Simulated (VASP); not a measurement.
Calculation: PBEsol GGA, VASP's PBE PAW potentials (set 64) (plane waves; VASP 6.6.1).

Input for VASP

INCAR:
```
SYSTEM = PbI2
PREC = Accurate; ENCUT = 400; LREAL = F
LASPH = T
EDIFF = 1E-6; NELM = 100; ALGO = Normal
LMAXMIX = 4
ISMEAR = 0; SIGMA = 0.05
GGA = PS
IBRION = 2; NSW = 60; ISIF = 3
EDIFFG = -0.02
LWAVE = F; LCHARG = F
```

KPOINTS:
```
Automatic mesh
0
Gamma
5 5 2
0 0 0
```

### POSCAR
```
PbI2
1
    4.5394869169     0.0000000000     0.0000000000
   -2.2697434585     3.9313112269    -0.0000000000
    0.0000000000    -0.0000000000    14.1722540903
Pb I
2 4
Direct
  0.6666670000   0.3333330000   0.5000750263
  0.3333330000   0.6666670000   0.0000750263
  0.6666670000   0.3333330000   0.8683758274
  0.3333330000   0.6666670000   0.3683758274
  0.0000000000   0.0000000000   0.1315491462
  0.0000000000   0.0000000000   0.6315491462
```

POTCAR, in this order: Pb_d I (PBE.64 set). Program: vasp_std.

Output of the run:

**OSZICAR**
```
       N       E                     dE             d eps       ncg     rms          rms(c)
DAV:   1     0.475303331138E+03    0.47530E+03   -0.20739E+04   660   0.125E+03
DAV:   2     0.366480321841E+02   -0.43866E+03   -0.43204E+03   757   0.340E+02
DAV:   3    -0.167174257282E+02   -0.53365E+02   -0.52426E+02   856   0.136E+02
DAV:   4    -0.189297376574E+02   -0.22123E+01   -0.22096E+01   830   0.355E+01
DAV:   5    -0.189934091613E+02   -0.63672E-01   -0.63658E-01   903   0.562E+00    0.515E+00
DAV:   6    -0.186828906201E+02    0.31052E+00   -0.54191E-01   799   0.508E+00    0.355E+00
DAV:   7    -0.186769631104E+02    0.59275E-02   -0.35138E-01   941   0.295E+00    0.961E-01
DAV:   8    -0.186697930251E+02    0.71701E-02   -0.60597E-02   736   0.191E+00    0.451E-01
DAV:   9    -0.186705312786E+02   -0.73825E-03   -0.49099E-03   887   0.403E-01    0.685E-02
DAV:  10    -0.186705737990E+02   -0.42520E-04   -0.34434E-04   882   0.134E-01    0.350E-02
DAV:  11    -0.186705965895E+02   -0.22790E-04   -0.55291E-05   864   0.434E-02    0.164E-02
DAV:  12    -0.186705989064E+02   -0.23169E-05   -0.82227E-06   695   0.154E-02    0.392E-03
DAV:  13    -0.186705988484E+02    0.58014E-07   -0.94601E-07   552   0.928E-03
   1 F= -.18670599E+02 E0= -.18670599E+02  d E =-.186706E+02
```

### OUTCAR
```
------------------------ aborting loop because EDIFF is reached ----------------------------------------
  FORCE on cell =-STRESS in cart. coord.  units (eV):
  Direction    XX          YY          ZZ          XY          YZ          ZX
  --------------------------------------------------------------------------------------
  Total       -0.0147791     -0.0147791     -0.0324773      0.0000000      0.0000000      0.0000000
  in kB       -0.0936212     -0.0936212     -0.2057346      0.0000000      0.0000000      0.0000000
  external PRESSURE =      -0.1309923 kB  Pullay stress =       0.0000000 kB
  volume of cell :      252.92
      direct lattice vectors                 reciprocal lattice vectors
     4.539486917  0.000000000  0.000000000     0.220289213  0.127184029  0.000000000
    -2.269743458  3.931311227  0.000000000     0.000000000  0.254368057  0.000000000
     0.000000000  0.000000000 14.172254090     0.000000000  0.000000000  0.070560406
  FREE ENERGIE OF THE ION-ELECTRON SYSTEM (eV)
  ---------------------------------------------------
  free  energy   TOTEN  =       -18.6705988484 eV

  energy  without entropy=      -18.6705988484  energy(sigma->0) =      -18.67059885

 reached required accuracy - stopping structural energy minimisation
```
(Selected blocks of OUTCAR.)

File OUTCAR:
```
 val. band max:        2.4840173480   @ k =   0.0000   0.0000   0.0000

 cond. band min:       4.6416320065   @ k =   0.0000   0.0000   0.0000


 Fermi energy:         2.7329691616

 k-point     1 :       0.0000    0.0000    0.0000
  band No.  band energies     occupation
      1     -13.5614      2.00000
      2     -13.5614      2.00000
      3     -13.5614      2.00000
      4     -13.5614      2.00000
      5     -13.5452      2.00000
      6     -13.5451      2.00000
      7     -13.5372      2.00000
      8     -13.5372      2.00000
      9     -13.5372      2.00000
     10     -13.5372      2.00000
     11      -9.7630      2.00000
     12      -9.6129      2.00000
     13      -9.2430      2.00000
     14      -9.0376      2.00000
     15      -4.4644      2.00000
     16      -4.2915      2.00000
     17       0.5584      2.00000
     18       1.3191      2.00000
     19       1.3492      2.00000
     20       1.3492      2.00000
     21       1.4860      2.00000
     22       1.4860      2.00000
     23       1.5887      2.00000
     24       1.5887      2.00000
     25       1.6921      2.00000
     26       1.7481      2.00000
     27       1.7481      2.00000
     28       2.4840      2.00000
     29       4.6416      0.00000
     30       4.8609      0.00000
     31       5.6714      0.00000
     32       5.6718      0.00000
     33       5.7559      0.00000

 k-point     2 :       0.2000    0.0000    0.0000
  band No.  band energies     occupation
      1     -13.5762      2.00000
      2     -13.5761      2.00000
      3     -13.5571      2.00000
      4     -13.5571      2.00000
      5     -13.5424      2.00000
      6     -13.5424      2.00000
      7     -13.5381      2.00000
      8     -13.5380      2.00000
      9     -13.5345      2.00000
     10     -13.5345      2.00000
     11      -9.5854      2.00000
     12      -9.4485      2.00000
     13      -9.1324      2.00000
     14      -8.9569      2.00000
     15      -4.5763      2.00000
...
```

Unless said otherwise, spin-orbit coupling is left out, though it shifts the bands of the heavy elements here.

The structure comes from a computed database's PbI2 entry (P6_3mc); how it stands against other phases isn't given here. It was relaxed first, which changed the volume by -6 %. The start is the result of an earlier pass.
